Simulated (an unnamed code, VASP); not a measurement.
# TePtS in two plane-wave programs, part 3 of 3

Aim: how closely do two programs agree when they are given the same cell, functional and k mesh? The cell is taken from a series of runs on this material, whose earlier steps may have relaxed, scaled, displaced or heated it; both programs get it as it stands.

VASP 6.6.1 and the unnamed code.

So far: VASP: zone-centre phonons, PBE, pair 1; the unnamed code: zone-centre phonons, PBE, pair 1; Comparison; VASP: zone-centre phonons, PBE, pair 2; the unnamed code: zone-centre phonons, PBE, pair 2; Side by side.

### 8. VASP: zone-centre phonons, PBE, pair 3

Level of this step: PBE; plane waves and PAW (Pt, S, Te) (VASP).

Second derivatives magnify differences that forces hide, and they need a tight electronic threshold.

Contents of INCAR:

```
SYSTEM = TePtS
PREC = Accurate
ENCUT = 500
EDIFF = 1E-08
NELM = 120
ISMEAR = 0
SIGMA = 0.01
LREAL = .FALSE.
ALGO = Normal
GGA = PE
NBANDS = 17
LASPH = .TRUE.
LORBIT = 11
LWAVE = .FALSE.
LCHARG = .FALSE.
ISIF = 2
IBRION = 8
GGA_COMPAT = .FALSE.
EFERMI = MIDGAP
NELMDL = -8
KPAR = 2
```

Contents of POSCAR:

```
TePtS
1.0
    3.9250192467      0.0000000000      0.0000000000
   -1.9625096234      3.3991663779      0.0000000000
    0.0000000000      0.0000000000     30.0000000000
Pt S Te
1 1 1
Direct
    0.0000000000      0.0000000000      0.3346560296
    0.3333333333      0.6666666667      0.3725975782
    0.6666666667      0.3333333333      0.2894130587
```

Contents of KPOINTS:

```
Automatic mesh
0
Gamma
9 9 1
0 0 0
```

The projector-augmented-wave data sets are Pt, S and Te (PBE family, release 64).

Command:

```console
$ mpirun -np 2 vasp_std
```

Numbers of over 12 decimals in the logs are rounded to 6 here.

Log:

```text
[... set-up lines as in an earlier step ...]
 entering main loop
       N       E                     dE             d eps       ncg     rms          rms(c)
DAV:   1     0.166343611536E+03    0.16634E+03   -0.63689E+03   408   0.856E+02
DAV:   2     0.710275266903E+01   -0.15924E+03   -0.14946E+03   643   0.150E+02
DAV:   3    -0.146967341538E+02   -0.21799E+02   -0.21605E+02   519   0.686E+01
DAV:   4    -0.151770044803E+02   -0.48027E+00   -0.47944E+00   524   0.124E+01
[...]
DAV:  30    -0.141438059647E+02   -0.44106E-07    0.11208E-10   410   0.520E-05    0.396E-05
DAV:  31    -0.141438059759E+02   -0.11247E-07    0.25355E-10   415   0.221E-05    0.233E-05
DAV:  32    -0.141438059798E+02   -0.39261E-08    0.29485E-10   403   0.117E-05
   1 F= -.14143806E+02 E0= -.14143806E+02  d E =0.000000E+00
 Linear response reoptimize wavefunctions to high precision
DAV:   1    -0.141438059826E+02   -0.27999E-08    0.28541E-10   394   0.862E-06
DAV:   2    -0.141438059827E+02   -0.87311E-10    0.30530E-10   495   0.212E-06
 Linear response DOF=           6
 Linear response progress:
[...]
RMM:   8    -0.410457194153E-01    0.11308E-06   -0.44135E-09  2502   0.327E-04    0.224E-04
RMM:   9    -0.410456823657E-01    0.37050E-07   -0.10503E-10  2525   0.122E-04    0.105E-04
RMM:  10    -0.410456762934E-01    0.60723E-08   -0.21504E-08  2474   0.851E-05    0.135E-05
 first order change of Fermi-energy   0.19026E-03
 force on displaced ion       3 direction 1 :  -8.013  -0.000  -0.000
 Linear response progress:
  Degree of freedom:   6/  6
       N       E                     dE             d eps       ncg     rms          rms(c)
RMM:   1    -0.761888903972E-01   -0.76189E-01    0.26048E-02   938   0.102E+00
RMM:   2    -0.754291798843E-01    0.75971E-03   -0.13304E-03   670   0.207E-01    0.138E-01
RMM:   3    -0.752132227980E-01    0.21596E-03   -0.13304E-04   711   0.603E-02    0.954E-02
RMM:   4    -0.750502223800E-01    0.16300E-03   -0.12130E-04   736   0.564E-02    0.212E-02
[...]
RMM:  14    -0.751020188896E-01   -0.39737E-07   -0.37871E-07   788   0.137E-04    0.322E-05
RMM:  15    -0.751020716074E-01   -0.52718E-07   -0.30703E-07   798   0.134E-04    0.136E-05
RMM:  16    -0.751020763043E-01   -0.46969E-08   -0.50815E-08   810   0.103E-04    0.259E-05
 first order change of Fermi-energy   0.68715E+00
 force on displaced ion       3 direction 3 :   0.000  -0.000  -9.288
 Linear response finished
```

Parts of OUTCAR (step 8):

```text
  Total       -2.0018238     -2.0018238     -0.0866717      0.0000000     -0.0000000      0.0000000
  in kB       -8.0131072     -8.0131072     -0.3469384      0.0000000     -0.0000000      0.0000000
  external PRESSURE =      -5.4577176 kB  Pullay stress =       0.0000000 kB

 POSITION                                       TOTAL-FORCE (eV/Angst)
 -----------------------------------------------------------------------------------
      0.00000      0.00000     10.03968         0.000000      0.000000      0.002958
     -0.00000      2.26611     11.17793        -0.000000      0.000000     -0.026290
      1.96251      1.13306      8.68239        -0.000000     -0.000000      0.023332
 -----------------------------------------------------------------------------------
    total drift:                               -0.000000     -0.000000     -0.000157

[... 2 further parts left out ...]
```

### 9. The unnamed code: zone-centre phonons, PBE, pair 3

The same cell, functional and mesh now go to the unnamed code, which takes its cutoff from its data sets.

The cell is taken from a series of runs on this material, whose earlier steps may have relaxed, scaled, displaced or heated it; both programs get it as it stands.

Contents of input.yaml:

```yaml
crystal:
  lattice:
    - [3.9250192467, 0.0, 0.0]
    - [-1.9625096234, 3.3991663779, 0.0]
    - [0.0, 0.0, 30.0]
  atoms:
    - { symbol: Pt, position: [0.0, 0.0, 0.3346560296] }
    - { symbol: S, position: [0.3333333333, 0.6666666667, 0.3725975782] }
    - { symbol: Te, position: [0.6666666667, 0.3333333333, 0.2894130587] }
  periodic: [true, true, false]
kpoints:
  mp_grid: { grid: [9, 9, 1] }
hamiltonian:
  xc: pbe
  pseudopotentials: { kind: paw, paw: { folder: soft_1 } }
scf:
  occupations: { method: fixed }
output:
  eigenvalues: true
phonons:
  method: dfpt
```

Command:

```console
$ dft run input.yaml --threads 4 --pin off --max-ram 16384MiB --backend cpu --events-out ev --progress --plain --runs-dir out
```

Log:

```text
[...]
Crystal: 3 atoms, lattice volume = 400.254 Å³
Basis set: ecut = 420 eV, 7913 PW (Γ), exchange–correlation on 54×54×432 points (8 copies of the dense FFT grid, shifted against one another)
Bands: 24, of which v1, the nominal top of the filled ones, is band 20 counted from 1 (19 counted from 0)
Symmetry: 6 space group operations
k-points: 25 of 81 (irreducible under 2 space group operations, time reversal used)
[...]
k-point 2: bands = [... 16 lower, -7.7691, -6.3753, -6.2012, -5.5391, -4.5131, -3.3042, -0.7483, -0.6008]
  k-point 24: bands = [... 16 lower, -8.0997, -7.2124, -7.0990, -5.9068, -4.3230, -3.7837, -0.4405, 0.4496]
[...]
ASR residual: 1.643e-4 → 0.000e0 eV/Å²; symmetrization residual: 2.553e-5 eV/Å²
  ASR residual per site (eV/Å²): 1.02e-4 2.21e-5 1.64e-4
  Γ frequencies (cm⁻¹): 0.00 0.00 0.00 163.70 163.70 175.67 218.10 218.10 271.04
[...]
[key lines of the parts left out:]
SCF converged after 15 iterations
Free energy (F): -20407.594566 eV
Fermi energy:    -5.520568 eV
```

Wall time 64 s (4 threads of Arm Neoverse V1, shared host); peak memory 1.3 GiB.

### 10. Side by side

What differs besides the data sets and the points named for the pairs above, as far as they apply: the data sets hold 40 valence electrons in the unnamed code (on its PAW soft_1 files) and 22 in VASP. Total energies have different zeros and are not compared.

Compared:

| quantity | unnamed code | VASP | difference |
| --- | --- | --- | --- |
| optical mode 1 to 2 (cm⁻¹) | 163.7 | 163.2 | +0.31 % |
| optical mode 3 (cm⁻¹) | 175.7 | 175.8 | -0.07 % |
| optical mode 4 to 5 (cm⁻¹) | 218.1 | 216.8 | +0.61 % |
| optical mode 6 (cm⁻¹) | 271.0 | 270.7 | +0.12 % |

Modes are paired by rising frequency, not by their patterns, so a pair may set unlike modes beside each other; they are those without the splitting of longitudinal modes. Where the cell holds vacuum, a pressure given here is an average over it and none of the material.

### 11. Summary of results

| Quantity | Value |
| --- | --- |
| r.m.s. difference of the optical zone-centre modes, each program's sorted by frequency (zone-centre phonons, PBE, pair 1) | 0.67 cm⁻¹ |
| difference in optical mode 4 (zone-centre phonons, PBE, pair 1) | +0.5 % |
| r.m.s. difference of the optical zone-centre modes, each program's sorted by frequency (zone-centre phonons, PBE, pair 2) | 0.67 cm⁻¹ |
| difference in optical mode 4 (zone-centre phonons, PBE, pair 2) | +0.5 % |
| r.m.s. difference of the optical zone-centre modes, each program's sorted by frequency (zone-centre phonons, PBE, pair 3) | 0.83 cm⁻¹ |
| difference in optical mode 4 to 5 (zone-centre phonons, PBE, pair 3) | +0.6 % |

What this shows: The r.m.s. difference of the optical zone-centre modes, each program's sorted by frequency is 0.67 cm⁻¹ (zone-centre phonons, PBE, pair 1). The data sets hold unlike numbers of valence electrons (40 in the unnamed code and 22 in VASP), so part of the differences may come from the potentials. Among the rows given in per cent, the largest difference of the zone-centre phonons, PBE, pair 1 pair is in optical mode 4, +0.5 %. Among the rows given in per cent, the largest difference of the zone-centre phonons, PBE, pair 2 pair is in optical mode 4, +0.5 %. Among the rows given in per cent, the largest difference of the zone-centre phonons, PBE, pair 3 pair is in optical mode 4 to 5, +0.6 %. Such differences can come from data sets, numerical settings and the points named under the comparisons, not from the functional's error against experiment.

[Lines on the potential files, build, host, timing and source positions are cut from VASP's logs without a mark.]

[Logs are printed without paths, hosts, clocks, repeated set-up lines and the standing remarks that a program may print on its own settings, such as how far it seeks lower states.]

[Hosts, paths, dates, database ids (printed as entryN), source tags and the programs' standing remarks are cut or masked in the printed files.]

[VASP runs that did not converge can be left out without a line of their own.]
